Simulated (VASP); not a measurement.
Here is a VASP 6.6.1 calculation.

The input INCAR:

```
PREC = Accurate
ENCUT = 520
EDIFF = 1E-6
ISMEAR = 1
SIGMA = 0.15
LREAL = F
LASPH = T
NELM = 100
ALGO = Normal
ISIF = 2
LWAVE = F
LCHARG = T
GGA = PE
LELF = T
LVHAR = T
NBANDS = 30
```

The input KPOINTS:

```
regular mesh
0
Gamma
  2 5 2
```

The input POSCAR:

```
ZnCdPt2
1.0
    7.2298190000      0.0000000000      0.0000000000
   -0.0970760000      2.8484480000      0.0000000000
    0.0000000000      0.0000000000     10.9429070000
Pt Zn Cd
2 1 1
Direct
    0.2349316205      0.5688027305      0.2082784766
    0.7908980849      0.5797725639      0.1835039812
    0.0280116359      0.9815408250      0.0726998776
    0.5202935719      0.0628924944      0.0621070800
```

Potentials or basis: VASP PAW PBE potentials, release 64 (Pt, Zn, Cd).

Run with:

```sh
$ cat potpaw_PBE.64/Pt/POTCAR potpaw_PBE.64/Zn/POTCAR potpaw_PBE.64/Cd/POTCAR > POTCAR
$ mpirun -np 1 vasp_std > vasp.out
```

**Question.** Estimate the band gap on the k mesh.

**Answer.** None (metal or under the smearing width).

**Question.** Predict the largest force.

**Answer.** 1.172 eV/Å.

Forces in eV/Å, atoms in the order of the input:
```
Pt   0.230 -0.388 -0.773
Pt  -0.086 -0.707 -0.276
Zn   0.320  1.117  0.147
Cd  -0.464 -0.022  0.903
```

Caveat: the k mesh is coarse (spacing up to 0.44 Å⁻¹), so the values aren't converged. The run has no spin-orbit coupling, so splittings on Pt are missing.

Run time: the PBE single point behind this (4 atoms in its input) took 66 s (wall time) on one MPI rank of Intel Xeon 6975P-C (Granite Rapids). The host was shared, so the time is rough.
